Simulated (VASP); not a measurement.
Output of a VASP run:

File OSZICAR:
```
       N       E                     dE             d eps       ncg     rms          rms(c)
DAV:   1     0.641449272116E+03    0.64145E+03   -0.27503E+04  6482   0.170E+03
DAV:   2     0.734408615010E+02   -0.56801E+03   -0.55469E+03  6458   0.447E+02
DAV:   3    -0.246941635630E+02   -0.98135E+02   -0.96254E+02  8270   0.191E+02
DAV:   4    -0.311036741811E+02   -0.64095E+01   -0.63335E+01  8276   0.492E+01
DAV:   5    -0.313646593447E+02   -0.26099E+00   -0.26026E+00  9268   0.108E+01    0.127E+01
DAV:   6    -0.314343076277E+02   -0.69648E-01   -0.35877E+01  9568   0.961E+01    0.973E+00
DAV:   7    -0.293976596252E+02    0.20366E+01   -0.86755E+00  8396   0.719E+01    0.491E+00
DAV:   8    -0.296091093982E+02   -0.21145E+00   -0.42125E+00 10116   0.254E+01    0.338E+00
DAV:   9    -0.294919130792E+02    0.11720E+00   -0.12764E+00  9198   0.197E+01    0.677E-01
DAV:  10    -0.294894682374E+02    0.24448E-02   -0.91706E-02  9580   0.552E+00    0.198E-01
DAV:  11    -0.294906732088E+02   -0.12050E-02   -0.10411E-02 10070   0.115E+00    0.118E-01
DAV:  12    -0.294908344473E+02   -0.16124E-03   -0.20966E-03 10297   0.792E-01    0.486E-02
DAV:  13    -0.294908038451E+02    0.30602E-04   -0.29210E-04  9976   0.318E-01    0.203E-02
DAV:  14    -0.294908165777E+02   -0.12733E-04   -0.72626E-05  8193   0.389E-02    0.654E-03
DAV:  15    -0.294908182189E+02   -0.16412E-05   -0.40311E-06  8433   0.137E-02    0.321E-03
DAV:  16    -0.294908186674E+02   -0.44853E-06   -0.74508E-07  7060   0.544E-03    0.234E-03
DAV:  17    -0.294908184441E+02    0.22331E-06   -0.46689E-07  6534   0.147E-02    0.451E-04
DAV:  18    -0.294908184050E+02    0.39080E-07   -0.15201E-07  4185   0.324E-03
   1 F= -.32307965E+02 E0= -.32307965E+02  d E =0.000000E+00
```

File OUTCAR:
```
------------------------ aborting loop because EDIFF is reached ----------------------------------------
 Edisp (eV)   -2.81715
  FORCE on cell =-STRESS in cart. coord.  units (eV):
  Direction    XX          YY          ZZ          XY          YZ          ZX
  --------------------------------------------------------------------------------------
  Total      -0.00453    -0.00453    -0.18061     0.00000    -0.00000     0.00000
  in kB      -0.03954    -0.03954    -1.57753     0.00000    -0.00000     0.00000
  external pressure =       -0.55 kB  Pullay stress =        0.00 kB
  volume of cell :      183.43
      direct lattice vectors                 reciprocal lattice vectors
    -2.835612882  2.835612882  5.703089615     0.000000000  0.176328724  0.087671777
     2.835612882 -2.835612882  5.703089615     0.176328724  0.000000000  0.087671777
     2.835612882  2.835612882 -5.703089615     0.176328724  0.176328724  0.000000000
 POSITION                                       TOTAL-FORCE (eV/Angst)
 -----------------------------------------------------------------------------------
      0.00000      0.00000      5.70309        -0.000000     -0.000000     -0.000000
      1.47506      1.47506      4.15957        -0.002999     -0.002999      0.000592
      1.47506     -1.47506      7.24661        -0.002999      0.002999     -0.000592
      1.36056      1.36056     -1.54352         0.002999      0.002999      0.000592
     -1.47506      1.47506      7.24661         0.002999     -0.002999     -0.000592
     -0.00000      2.83561      2.85154         0.000000     -0.000000     -0.000000
      2.83561     -0.00000      2.85154        -0.000000     -0.000000     -0.000000
      0.00000      0.00000      0.00000         0.000000     -0.000000     -0.000000
 -----------------------------------------------------------------------------------
    total drift:                                0.000028      0.000028      0.000027
  FREE ENERGIE OF THE ION-ELECTRON SYSTEM (eV)
  ---------------------------------------------------
  free  energy   TOTEN  =       -32.3079652084 eV

  energy  without entropy=      -32.3079652084  energy(sigma->0) =      -32.30796521

 total charge

# of ion       s       p       d       tot
------------------------------------------
    1        1.154   1.035  10.050  12.238
    2        1.451   2.368   0.048   3.867
    3        1.451   2.368   0.048   3.867
    4        1.451   2.368   0.048   3.867
    5        1.451   2.368   0.048   3.867
    6        0.380   0.359   9.258   9.997
    7        0.380   0.359   9.258   9.997
    8        0.546   0.434   9.780  10.760
--------------------------------------------------
tot          8.264  11.659  38.539  58.462
```
(Selected blocks of OUTCAR.)

### POSCAR
```
ZnCu2SnSe4
1
   -2.8356128818     2.8356128818     5.7030896149
    2.8356128818    -2.8356128818     5.7030896149
    2.8356128818     2.8356128818    -5.7030896149
Sn Se Cu Zn
1 4 2 1
Direct
  0.5000000000   0.5000000000   0.0000000000
  0.6247716126   0.6247716126   0.5201893397
  0.3752283874   0.8954177271   0.0000000000
  0.1045822729   0.1045822729   0.4798106603
  0.8954177271   0.3752283874   0.0000000000
  0.7500000000   0.2500000000   0.5000000000
  0.2500000000   0.7500000000   0.5000000000
  0.0000000000   0.0000000000   0.0000000000
```

Reconstruct the remaining input files.

This is not unique; one that fits is the input of the run itself, PBE GGA with D3 dispersion (Becke-Johnson damping), plane waves, VASP's PBE PAW potentials (set 64).

File KPOINTS:
```
Automatic mesh
0
Gamma
9 9 9
0 0 0
```

INCAR:
```
! general
SYSTEM  = ZnCu2SnSe4
PREC    = Accurate
ENCUT   = 400   ! plane-wave cut-off (eV)
LREAL   = .FALSE.
LASPH   = .TRUE.   ! aspherical one-centre terms

! electronic loop
EDIFF   = 1E-7
NELM    = 100   ! most electronic steps
ALGO    = Normal   ! blocked Davidson
LMAXMIX = 4   ! l cut-off of mixed one-centre charges

! smearing
ISMEAR  = -5   ! tetrahedra, Bloechl

! functional
GGA     = PE   ! PBE
IVDW    = 12

! ions
ISIF    = 2   ! forces and stress, cell fixed

! output
LWAVE   = .FALSE.
LCHARG  = .TRUE.
LORBIT  = 11
NEDOS   = 601

! other
LEFG    = .TRUE.
```

POTCAR, in this order: Sn_d Se Cu Zn (PBE.64 set). Program: vasp_std.

The structure comes from a measured ZnCu2SnSe4 entry (I-42m) of the Crystallography Open Database, whose conditions weren't checked. It was relaxed first.
